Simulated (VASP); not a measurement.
A cell of MgSe (rock salt) near equilibrium:

```
CELL_PARAMETERS angstrom
      0.00000     2.75183     2.75183
      2.75183     0.00000     2.75183
      2.75183     2.75183     0.00000
ATOMIC_POSITIONS crystal
  Mg 0.00000 0.00000 0.00000
  Se 0.50000 0.50000 0.50000
```

All values below come from PBE GGA, VASP's PBE PAW potentials (set 64) (plane waves; VASP 6.6.1).

```json
[
 {"run": "as it is", "ΔE (meV/atom)": "0.0", "σxx": "0.03", "σyy": "0.03", "σzz": "0.03", "largest shear component, with its sign (GPa)": "0.00", "largest force (eV/Å)": "0.000", "gap (eV)": "1.75"},
 {"run": "after one change", "ΔE (meV/atom)": "5.3", "σxx": "-0.03", "σyy": "0.86", "σzz": "-0.03", "largest shear component, with its sign (GPa)": "0.00", "largest force (eV/Å)": "0.221", "gap (eV)": "1.76"}
]
```
Stress is in GPa, positive when the cell is compressed; gaps are those on the k-mesh, and 0.00 means metallic.

**Question.** What was changed between the two runs?
A. biaxial strain of -3.0 % in the xz plane
B. atom 2 (Se) moved by -0.075 Å along x
C. uniaxial strain of +3.0 % along z
D. atom 2 (Se) moved by -0.100 Å along y

**Answer.** D, atom 2 (Se) moved by -0.100 Å along y

The compound is MgSe in the rock salt structure.
